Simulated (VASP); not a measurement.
# LiCu2 (a cell with a defect) in VASP: single point with PBE

Aim: the single point of LiCu2 (a cell with a defect) with PBE.

Program: VASP 6.6.1. These are calculated values, not measurements. Logs are shortened: lines on timing, memory, paths and dates and some standing lists are left out, and cuts for length are marked.

### Step 1. The structure

The cell holds a defect, 3 atoms: a = 4.041 Å, b = 4.017 Å, c = 4.041 Å, α = 59.88°, β = 59.87°, γ = 60.07°.

The cell was built by a generator and needn't be a form met in nature.

### Step 2. Single point, PBE

File INCAR:

```
  PREC = Accurate
  ENCUT = 520
  EDIFF = 1E-6
  ISMEAR = 1
  SIGMA = 0.1028
  LREAL = F
  LASPH = T
  NELM = 80
  ALGO = Fast
  ISIF = 2
  LWAVE = F
  LCHARG = F
  GGA = PE
  NBANDS = 20
```

File KPOINTS:

```
Automatic mesh
0
Gamma
  6 6 6
  0.5 0.5 0
```

File POSCAR:

```
LiCu2
1.0
   -0.0029630000      2.8656580000      2.8485460000
    2.8446390000      0.0095450000      2.8360390000
    2.8531030000      2.8616150000      0.0010810000
Li Cu
1 2
Direct
    0.4686110000      0.4914090000      0.4884380000
    0.2996260000      0.1041740000      0.2930220000
    0.7675800000      0.6808580000      0.7491800000
```

Potentials or basis: VASP PAW PBE potentials, release 64 (Li_sv, Cu).

Run with:

```
$ cat potpaw_PBE.64/Li_sv/POTCAR potpaw_PBE.64/Cu/POTCAR > POTCAR
$ mpirun -np 1 vasp_std > vasp.out
```

OUTCAR:

```text
PREC = Accurate
   ENCUT = 520
   EDIFF = 1E-6
   ISMEAR = 1
   LREAL = F
   LASPH = T
   NELM = 80
   ISIF = 2
   GGA = PE

 ion  position               nearest neighbor table
   1  0.469  0.491  0.488-   2 2.02   3 2.32   3 2.44   3 2.48   2 2.52   3 2.66   2 2.69
   2  0.300  0.104  0.293-   1 2.02   1 2.52   3 2.65   1 2.69   3 2.73   3 2.77
   3  0.768  0.681  0.749-   1 2.32   1 2.44   1 2.48   2 2.65   1 2.66   2 2.73   2 2.77

  LATTYP: Found a triclinic cell.
 ALAT       =     4.0330120590
 B/A-ratio  =     1.4135140243
 C/A-ratio  =     1.0018744160
 COS(alpha) =     0.0014618210
 COS(beta)  =     0.4989780366
 COS(gamma) =     0.7095843472

  Lattice vectors:

 A1 = (   2.8560660000,  -0.0040430000,  -2.8474650000)
 A2 = (   5.7007050000,   0.0055020000,  -0.0114260000)
 A3 = (   0.0029630000,  -2.8656580000,  -2.8485460000)

Analysis of symmetry for initial positions (statically):
=====================================================================
 Subroutine PRICEL returns:
 Original cell was already a primitive cell.

 Routine SETGRP: Setting up the symmetry group for a
 triclinic supercell.

 Subroutine GETGRP returns: Found  1 space group operations
 (whereof  1 operations were pure point group operations)
 out of a pool of  2 trial point group operations.

The static configuration has the point symmetry C_1 .

Analysis of symmetry for dynamics (positions and initial velocities):
=====================================================================
 Subroutine PRICEL returns:
 Original cell was already a primitive cell.

 Routine SETGRP: Setting up the symmetry group for a
 triclinic supercell.

 Subroutine GETGRP returns: Found  1 space group operations
 (whereof  1 operations were pure point group operations)
 out of a pool of  2 trial point group operations.

The dynamic configuration has the point symmetry C_1 .

 Subroutine INISYM returns: Found  1 space group operations
 (whereof  1 operations are pure point group operations),
 and found     1 'primitive' translations

----------------------------------------------------------------------------------------

                                     Primitive cell

  volume of cell :      46.3131

  direct lattice vectors                    reciprocal lattice vectors
    -0.002963000  2.865658000  2.848546000    -0.175234348  0.174646931  0.175177935
     2.844639000  0.009545000  2.836039000     0.175940472 -0.175483887  0.176721077
     2.853103000  2.861615000  0.001081000     0.174895071  0.175144672 -0.176014891

  length of vectors
     4.040571601  4.016861879  4.040920477     0.303143425  0.304926193  0.303718923

  position of ions in fractional coordinates (direct lattice)
     0.468611000  0.491409000  0.488438000
     0.299626000  0.104174000  0.293022000
     0.767580000  0.680858000  0.749180000

  ion indices of the primitive-cell ions
   primitive index   ion index
                 1           1
                 2           2
                 3           3

----------------------------------------------------------------------------------------

 KPOINTS: Automatic mesh

Automatic generation of k-mesh.
 Grid dimensions read from file:
 generate k-points for:    6    6    6

 Generating k-lattice:

  Cartesian coordinates                     Fractional coordinates (reciprocal lattice)
    -0.029205725  0.029107822  0.029196323     0.166666667  0.000000000 -0.000000000
     0.029323412 -0.029247315  0.029453513     0.000000000  0.166666667 -0.000000000
     0.029149179  0.029190779 -0.029335815     0.000000000  0.000000000  0.166666667

  Length of vectors
     0.050523904  0.050821032  0.050619820

  Shift w.r.t. Gamma in fractional coordinates (k-lattice)
     0.500000000  0.500000000  0.000000000

 Subroutine IBZKPT returns following result:
 ===========================================

 Found    108 irreducible k-points:

 Following reciprocal coordinates:
            Coordinates               Weight
  0.083333  0.083333 -0.000000      2.000000
  0.250000  0.083333  0.000000      2.000000
  0.416667  0.083333 -0.000000      2.000000
 -0.416667  0.083333 -0.000000      2.000000
 -0.250000  0.083333 -0.000000      2.000000
 -0.083333  0.083333 -0.000000      2.000000
[... 16 lines left out ...]
 -0.250000  0.083333  0.166667      2.000000
 -0.083333  0.083333  0.166667      2.000000
 [... further k-points ...]
   k-points           NKPTS =    108   k-points in BZ     NKDIM =    108   number of bands    NBANDS=     20
   number of dos      NEDOS =    301   number of ions     NIONS =      3
   total plane-waves  NPLWV =  27000
   dimension x,y,z NGX =    30 NGY =   30 NGZ =   30
   dimension x,y,z NGXF=    60 NGYF=   60 NGZF=   60
   ions per type =               1   2
   NGX,Y,Z   is equivalent  to a cutoff of  12.34, 12.42, 12.34 a.u.
   NGXF,Y,Z  is equivalent  to a cutoff of  24.69, 24.83, 24.68 a.u.
 SYSTEM =  unknown system
   PREC   = accura    normal or accurate (medium, high low for compatibility)
   ISTART =      0    job   : 0-new  1-cont  2-samecut
   ICHARG =      2    charge: 1-file 2-atom 10-const
   ISPIN  =      1    spin polarized calculation?
   LNONCOLLINEAR =      F non collinear calculations
   LSORBIT =      F    spin-orbit coupling
   LASPH  =      T    aspherical Exc in radial PAW
   ENCUT  =  520.0 eV  38.22 Ry    6.18 a.u.   7.51  7.47  7.51*2*pi/ulx,y,z
   NELM   =     80;   NELMIN=  2; NELMDL= -5     # of ELM steps
   EDIFF  = 0.1E-05   stopping-criterion for ELM
   LREAL  =      F    real-space projection
   EDIFFG = 0.1E-04   stopping-criterion for IOM
   NSW    =      0    number of steps for IOM
   IBRION =     -1    ionic relax: 0-MD 1-quasi-New 2-CG
   NFREE  =      0    steps in history (QN), initial steepest desc. (CG)
   ISIF   =      2    stress and relaxation
   ISYM   =      2    0-nonsym 1-usesym 2-fastsym
   POTIM  = 0.5000    time-step for ionic-motion
   TEBEG  =    0.0;   TEEND  =   0.0 temperature during run
   PSTRESS=    0.0 pullay stress
   NELECT =      25.0000    total number of electrons
   NUPDOWN=      -1.0000    fix difference up-down
   EMIN   =  10.00;   EMAX   =-10.00  energy-range for DOS
   EFERMI =   0.00;   METHOD = LEGACY
   ISMEAR =     1;   SIGMA  =   0.10  broadening in eV -4-tet -1-fermi 0-gaus
   EFERMI_NEDOS =   21; number of points for ismear=-14 and -15
   IALGO  =     68    algorithm
   IMIX   =      4    mixing-type and parameters
     AMIX     =   0.40;   BMIX     =  1.00
     AMIX_MAG =   1.60;   BMIX_MAG =  1.00
  volume/ion in A,a.u.               =      15.44       104.18
  Fermi-wavevector in a.u.,A,eV,Ry     =   1.332970  2.518948 24.174946  1.776808
  Thomas-Fermi vector in A             =   2.461864
   LORBIT       =      0    0 simple, 1 ext, 2 COOP (PROOUT), +10 PAW based schemes
   GGA     = PE    functional components
   LHFCALC =     F    Hartree Fock is set to
   AEXX    =    0.0000 exact exchange contribution
   IVDW    =     0    specifies the selected vdW correction
   LEPSILON=     F    determine dielectric tensor
   LRPA    =     F    only Hartree local field effects (RPA)
 non-spin polarized calculation
 RMM-DIIS sequential band-by-band and
 Methfessel and Paxton  Order N= 1 SIGMA  =   0.10
  energy-cutoff  :      520.00
  volume of cell :       46.31
 maximum number of plane-waves:      1267
 NGX is ok and might be reduce to    30
   NGX = 15   NGY = 15   NGZ = 15

 number of electron      25.0000011 magnetization

 Free energy of the ion-electron system (eV)
  ---------------------------------------------------
  ext. energy  EPLUGINS =         0.00000000
  ---------------------------------------------------
  free energy    TOTEN  =        -7.76908150 eV

  energy without entropy =       -7.76973821  energy(sigma->0) =       -7.76930041

 E-fermi :   3.3687     XC(G=0):  -9.9805

 val. band max:        3.3512700863   @ k =  -0.4167  -0.0833   0.3333
 cond. band min:       3.4009176287   @ k =  -0.2500   0.2500   0.5000
 fundamental gap:      0.0496475424
 Fermi energy:         3.3686532481

 k-point     1 :       0.0833    0.0833   -0.0000
  band No.  band energies     occupation
      1     -42.1508      2.00000
      2      -2.6938      2.00000
      3       0.2653      2.00000
      4       0.3161      2.00000
      5       0.3868      2.00000
      6       0.5046      2.00000
[... 12 lines left out ...]
     19      13.1905      0.00000
     20      13.4043      0.00000

 k-point     2 :       0.2500    0.0833    0.0000
  band No.  band energies     occupation
      1     -42.1506      2.00000
      2      -2.1167      2.00000
      3       0.3538      2.00000
      4       0.3955      2.00000
      5       0.4907      2.00000
      6       0.6022      2.00000
[... 12 lines left out ...]
     19      13.3582      0.00000
     20      14.6147      0.00000

 k-point     3 :       0.4167    0.0833   -0.0000
  band No.  band energies     occupation
      1     -42.1501      2.00000
      2      -0.9120      2.00000
      3       0.4216      2.00000
      4       0.5519      2.00000
      5       0.6681      2.00000
      6       0.7682      2.00000
[... 12 lines left out ...]
     19      13.2498      0.00000
     20      15.7919      0.00000

 k-point     4 :      -0.4167    0.0833   -0.0000
  band No.  band energies     occupation
      1     -42.1500      2.00000
      2      -0.4520      2.00000
      3       0.3485      2.00000
      4       0.6263      2.00000
      5       0.7103      2.00000
      6       0.7779      2.00000
[... 12 lines left out ...]
     19      13.3377      0.00000
     20      16.7193      0.00000

 k-point     5 :      -0.2500    0.0833   -0.0000
  band No.  band energies     occupation
      1     -42.1504      2.00000
      2      -1.7850      2.00000
      3       0.4061      2.00000
      4       0.4417      2.00000
      5       0.5619      2.00000
      6       0.6465      2.00000
[... 12 lines left out ...]
     19      13.5833      0.00000
     20      14.0592      0.00000

 k-point     6 :      -0.0833    0.0833   -0.0000
  band No.  band energies     occupation
      1     -42.1508      2.00000
      2      -2.5805      2.00000
      3       0.2833      2.00000
      4       0.3287      2.00000
      5       0.4301      2.00000
      6       0.5152      2.00000
[... 12 lines left out ...]
     19      13.4224      0.00000
     20      13.6745      0.00000

 k-point     7 :       0.0833    0.2500    0.0000
  band No.  band energies     occupation
      1     -42.1504      2.00000
      2      -2.1295      2.00000
      3       0.3631      2.00000
      4       0.3901      2.00000
      5       0.4639      2.00000
      6       0.6666      2.00000
[... 12 lines left out ...]
     19      13.2928      0.00000
     20      14.0193      0.00000
[... 277 lines left out ...]
 k-point    20 :       0.2500    0.0833    0.1667
  band No.  band energies     occupation
      1     -42.1506      2.00000
      2      -2.2382      2.00000
      3       0.3107      2.00000
      4       0.3891      2.00000
      5       0.5213      2.00000
      6       0.5588      2.00000
[... 12 lines left out ...]
     19      13.3202      0.00000
     20      14.7358      0.00000

 k-point    21 :       0.4167    0.0833    0.1667
  band No.  band energies     occupation
      1     -42.1502      2.00000
      2      -1.2550      2.00000
      3       0.4354      2.00000
      4       0.5257      2.00000
      5       0.6830      2.00000
      6       0.7100      2.00000
[... 12 lines left out ...]
     19      13.9331      0.00000
     20      14.6626      0.00000

 k-point    22 :      -0.4167    0.0833    0.1667
  band No.  band energies     occupation
      1     -42.1499      2.00000
      2      -0.0259      2.00000
      3       0.1341      2.00000
      4       0.5932      2.00000
      5       0.7332      2.00000
      6       0.8224      2.00000
[... 12 lines left out ...]
     19      14.0000      0.00000
     20      16.1568      0.00000

 k-point    23 :      -0.2500    0.0833    0.1667
  band No.  band energies     occupation
      1     -42.1502      2.00000
      2      -1.2519      2.00000
      3       0.4242      2.00000
      4       0.5066      2.00000
      5       0.6805      2.00000
      6       0.7177      2.00000
[... 12 lines left out ...]
     19      13.8583      0.00000
     20      14.8227      0.00000

 k-point    24 :      -0.0833    0.0833    0.1667
  band No.  band energies     occupation
      1     -42.1506      2.00000
      2      -2.2358      2.00000
      3       0.3236      2.00000
      4       0.3665      2.00000
      5       0.4986      2.00000
      6       0.5720      2.00000
[... 12 lines left out ...]
     19      13.4289      0.00000
     20      14.8737      0.00000

 [... further k-points ...]
[... 5 lines left out ...]
  --------------------------------------------------------------------------------------
  -------------------------------------------------------------------------------------
  Total       -0.6564392     -0.8671459      0.4820856     -0.9496566     -0.7008632      1.0472363
  in kB      -22.7091806    -29.9984717     16.6775069    -32.8528885    -24.2460059     36.2286071
  external PRESSURE =     -12.0100485 kB  Pullay stress =       0.0000000 kB

 VOLUME and BASIS-vectors are now :
 -----------------------------------------------------------------------------
  energy-cutoff  :      520.00
  volume of cell :       46.31
      direct lattice vectors                 reciprocal lattice vectors
    -0.002963000  2.865658000  2.848546000    -0.175234348  0.174646931  0.175177935
     2.844639000  0.009545000  2.836039000     0.175940472 -0.175483887  0.176721077
     2.853103000  2.861615000  0.001081000     0.174895071  0.175144672 -0.176014891

 POSITION                                       TOTAL-FORCE (eV/Angst)
 -----------------------------------------------------------------------------------
      2.79006      2.74529      2.72904        -1.292407      1.430088     -0.984767
      1.13147      1.69814      1.14926         1.027852     -1.111752      1.058620
      4.07201      4.34999      4.11824         0.264555     -0.318335     -0.073854
 -----------------------------------------------------------------------------------
    total drift:                               -0.000226      0.001210      0.000175

  FREE ENERGIE OF THE ION-ELECTRON SYSTEM (eV)
  ---------------------------------------------------
  free  energy   TOTEN  =        -7.7690815046 eV

  energy  without entropy=       -7.7697382080  energy(sigma->0) =       -7.76930041
```

It took 3.6 min on 1 thread of AMD EPYC 7R43 (Zen 3), shared host; peak memory 0.18 GiB.

What came out:

* Free energy: -7.7691 eV
* Largest force: 2.165 eV/Å
* Band gap on the k mesh: none (metal or under the smearing width)

Forces on the atoms (eV/Å):
```
Li  -1.292  1.430 -0.985
Cu   1.028 -1.112  1.059
Cu   0.265 -0.318 -0.074
```

Levels at points of the mesh, in eV from the Fermi level:
```
           k point  band 10  band 11  band 12  band 13  band 14  band 15
(0.08, 0.08, 0.00)    -1.82    -1.60    -1.53     4.85     5.11     5.42
```

Caveat: the cutoff is under 1.25 times the usual one of these potentials, so pressure, stress and relaxed cells hold a basis-set (Pulay) error.
